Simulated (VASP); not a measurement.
These are PBEsol GGA, VASP's PBE PAW potentials (set 64) (plane waves; VASP) values and carry that method's errors.

VASP ran on this input.

File KPOINTS:
```
Automatic mesh
0
Gamma
7 7 6
0 0 0
```

INCAR:
```
EDIFF  =  1E-7   # SCF stop (eV)
ISIF  =  2
NELM  =  100   # most electronic steps
LCALCPOL  =  T
DIPOL  =  0.123 0.137 0.151
ENCUT  =  520   # plane-wave cut-off (eV)
ISMEAR  =  0   # Gaussian
LMAXMIX  =  4   # l cut-off of mixed one-centre charges
SYSTEM  =  PbTiO3
LASPH  =  T
LREAL  =  F   # projection in real space or not
ALGO  =  Normal
LCHARG  =  F
GGA  =  PS   # PBEsol
SIGMA  =  0.01   # width (eV)
PREC  =  Accurate
LWAVE  =  F
```

### POSCAR
```
PbTiO3
8.3109250
  0.4670627765   0.0000000000   0.0000000000
  0.0000000000   0.4670627765   0.0000000000
  0.0000000000   0.0000000000   0.5000000094
Ti Pb O
1 1 3
Direct
  0.5000000000   0.5000000000   0.5420224797
  0.0000000000   0.0000000000   1.0110463474
  0.5000000000   0.5000000000   0.1029576358
  0.0000000000   0.5000000000   0.6089867685
  0.5000000000   0.0000000000   0.6089867685
```

POTCAR, in this order: Ti_sv Pb_d O (PBE.64 set). Program: vasp_std.

The resulting files:

### OUTCAR
```
 ion  position               nearest neighbor table
   1  0.500  0.500  0.542-   3 1.82   4 1.96   5 1.96   5 1.96   4 1.96   3 2.33   2 3.37   2 3.37
                             2 3.37   2 3.37   2 3.52   2 3.52   2 3.52   2 3.52
   2  0.000  0.000  0.011-   4 2.56   5 2.56   4 2.56   5 2.56   3 2.77   3 2.77   3 2.77   3 2.77
                             1 3.37   1 3.37   1 3.37   1 3.37   1 3.52   1 3.52   1 3.52   1 3.52
   3  0.500  0.500  0.103-   1 1.82   1 2.33   2 2.77   2 2.77   2 2.77   2 2.77
   4  0.000  0.500  0.609-   1 1.96   1 1.96   2 2.56   2 2.56
   5  0.500  0.000  0.609-   1 1.96   1 1.96   2 2.56   2 2.56
  LATTYP: Found a simple tetragonal cell.
 ALAT       =     3.8817237060
 C/A-ratio  =     1.0705199270
 Subroutine PRICEL returns:
 Original cell was already a primitive cell.
 Subroutine GETGRP returns: Found  8 space group operations
The static configuration has the point symmetry C_4v.
The dynamic configuration has the point symmetry C_4v.
 Subroutine INISYM returns: Found  8 space group operations
 Subroutine IBZKPT returns following result:
 Found     40 irreducible k-points:

 Following reciprocal coordinates:
            Coordinates               Weight
  0.000000  0.000000  0.000000      1.000000
  0.142857  0.000000  0.000000      4.000000
  0.285714  0.000000  0.000000      4.000000
  0.428571  0.000000  0.000000      4.000000
  0.142857  0.142857  0.000000      4.000000
  0.285714  0.142857  0.000000      8.000000
  0.428571  0.142857  0.000000      8.000000
  0.285714  0.285714  0.000000      4.000000
  0.428571  0.285714  0.000000      8.000000
  0.428571  0.428571  0.000000      4.000000
  0.000000  0.000000  0.166667      2.000000
  0.142857  0.000000  0.166667      8.000000
  0.285714  0.000000  0.166667      8.000000
  0.428571  0.000000  0.166667      8.000000
  0.142857  0.142857  0.166667      8.000000
  0.285714  0.142857  0.166667     16.000000
  0.428571  0.142857  0.166667     16.000000
  0.285714  0.285714  0.166667      8.000000
...
```

**OSZICAR**
```
       N       E                     dE             d eps       ncg     rms          rms(c)
DAV:   1     0.586872826402E+03    0.58687E+03   -0.22797E+04  2080   0.207E+03
DAV:   2     0.462683360945E+02   -0.54060E+03   -0.52849E+03  2164   0.564E+02
DAV:   3    -0.445852739708E+02   -0.90854E+02   -0.88650E+02  3224   0.219E+02
DAV:   4    -0.492623567759E+02   -0.46771E+01   -0.46704E+01  3104   0.460E+01
DAV:   5    -0.494610643660E+02   -0.19871E+00   -0.19862E+00  3060   0.793E+00    0.241E+01
DAV:   6    -0.402362290581E+02    0.92248E+01   -0.71770E+01  3248   0.746E+01    0.100E+01
DAV:   7    -0.399986637921E+02    0.23757E+00   -0.16329E+01  2968   0.293E+01    0.704E+00
DAV:   8    -0.398141989047E+02    0.18446E+00   -0.10039E+00  2476   0.956E+00    0.314E+00
DAV:   9    -0.398224979947E+02   -0.82991E-02   -0.40721E-01  3170   0.509E+00    0.130E+00
DAV:  10    -0.398080124277E+02    0.14486E-01   -0.17508E-01  2942   0.363E+00    0.424E-01
DAV:  11    -0.398071762743E+02    0.83615E-03   -0.11554E-02  3162   0.970E-01    0.249E-01
DAV:  12    -0.398064489865E+02    0.72729E-03   -0.76338E-03  2762   0.542E-01    0.515E-02
DAV:  13    -0.398064288677E+02    0.20119E-04   -0.55289E-04  2972   0.209E-01    0.276E-02
DAV:  14    -0.398064153592E+02    0.13509E-04   -0.15621E-04  3268   0.145E-01    0.108E-02
DAV:  15    -0.398064153706E+02   -0.11387E-07   -0.21747E-05  2866   0.358E-02    0.412E-03
DAV:  16    -0.398064154882E+02   -0.11765E-06   -0.62782E-06  3146   0.252E-02    0.424E-03
DAV:  17    -0.398064151978E+02    0.29043E-06   -0.22924E-06  3038   0.113E-02    0.113E-03
DAV:  18    -0.398064151836E+02    0.14178E-07   -0.21028E-07  1748   0.484E-03
   1 F= -.39806415E+02 E0= -.39806415E+02  d E =-.233388-130
```

OUTCAR:
```
------------------------ aborting loop because EDIFF is reached ----------------------------------------
  FORCE on cell =-STRESS in cart. coord.  units (eV):
  Direction    XX          YY          ZZ          XY          YZ          ZX
  --------------------------------------------------------------------------------------
  Total       -0.2760298     -0.2760298     -1.4388827      0.0000000     -0.0000000      0.0000000
  in kB       -7.0631410     -7.0631410    -36.8186069      0.0000000     -0.0000000      0.0000000
  external PRESSURE =     -16.9816296 kB  Pullay stress =       0.0000000 kB
  volume of cell :       62.61
      direct lattice vectors                 reciprocal lattice vectors
     3.881723706  0.000000000  0.000000000     0.257617511  0.000000000  0.000000000
     0.000000000  3.881723706  0.000000000     0.000000000  0.257617511  0.000000000
     0.000000000  0.000000000  4.155462578     0.000000000  0.000000000  0.240647096
 POSITION                                       TOTAL-FORCE (eV/Angst)
 -----------------------------------------------------------------------------------
      1.94086      1.94086      2.25235         0.000000     -0.000000     -0.462879
      0.00000      0.00000      0.04590         0.000000      0.000000     -0.117294
      1.94086      1.94086      0.42784         0.000000     -0.000000      0.378123
      0.00000      1.94086      2.53062         0.000000     -0.000000      0.101025
      1.94086      0.00000      2.53062         0.000000      0.000000      0.101025
 -----------------------------------------------------------------------------------
    total drift:                                0.000000      0.000000     -0.000233
  FREE ENERGIE OF THE ION-ELECTRON SYSTEM (eV)
  ---------------------------------------------------
  free  energy   TOTEN  =       -39.8064151836 eV

  energy  without entropy=      -39.8064151836  energy(sigma->0) =      -39.80641518

            Ionic dipole moment: p[ion]=(    25.57280    23.18165    32.99647 ) |e| Angst

 Total electronic dipole moment: p[elc]=(     0.00000    -0.00000     2.88267 ) |e| Angst
```
(Selected blocks of OUTCAR.)

### OUTCAR
```
 val. band max:        5.9377130346   @ k =   0.4286   0.0000   0.0000

 cond. band min:       7.7292911760   @ k =   0.0000   0.0000   0.5000


 Fermi energy:         6.1083929379

 k-point     1 :       0.0000    0.0000    0.0000
  band No.  band energies     occupation
      1     -50.5239      2.00000
      2     -26.9339      2.00000
      3     -26.8718      2.00000
      4     -26.8718      2.00000
      5     -11.9819      2.00000
      6     -10.9164      2.00000
      7     -10.7186      2.00000
      8      -9.3833      2.00000
      9      -9.3833      2.00000
     10      -9.3497      2.00000
     11      -9.2431      2.00000
     12      -9.2044      2.00000
     13      -0.0809      2.00000
     14       2.1127      2.00000
     15       2.1127      2.00000
     16       2.3040      2.00000
     17       3.9894      2.00000
     18       3.9894      2.00000
     19       4.2167      2.00000
     20       4.4667      2.00000
     21       4.7368      2.00000
     22       4.7368      2.00000
     23       7.7321      0.00000
     24       8.5718      0.00000
     25       8.5718      0.00000
     26      10.2478      0.00000

 k-point     2 :       0.1429    0.0000    0.0000
  band No.  band energies     occupation
      1     -50.5236      2.00000
      2     -26.9334      2.00000
      3     -26.8858      2.00000
      4     -26.8713      2.00000
      5     -11.8814      2.00000
      6     -10.8931      2.00000
      7     -10.6954      2.00000
      8      -9.4009      2.00000
      9      -9.3823      2.00000
     10      -9.3595      2.00000
     11      -9.2476      2.00000
     12      -9.1931      2.00000
     13      -0.3873      2.00000
     14       2.0608      2.00000
     15       2.1918      2.00000
     16       2.4086      2.00000
     17       3.8936      2.00000
     18       4.0146      2.00000
     19       4.2547      2.00000
     20       4.4187      2.00000
     21       4.4412      2.00000
     22       4.7444      2.00000
...
```

Unless said otherwise, spin-orbit coupling is left out, though it shifts the bands of the heavy elements here.

The compound is PbTiO3 in the tetragonal perovskite structure. It was relaxed first.
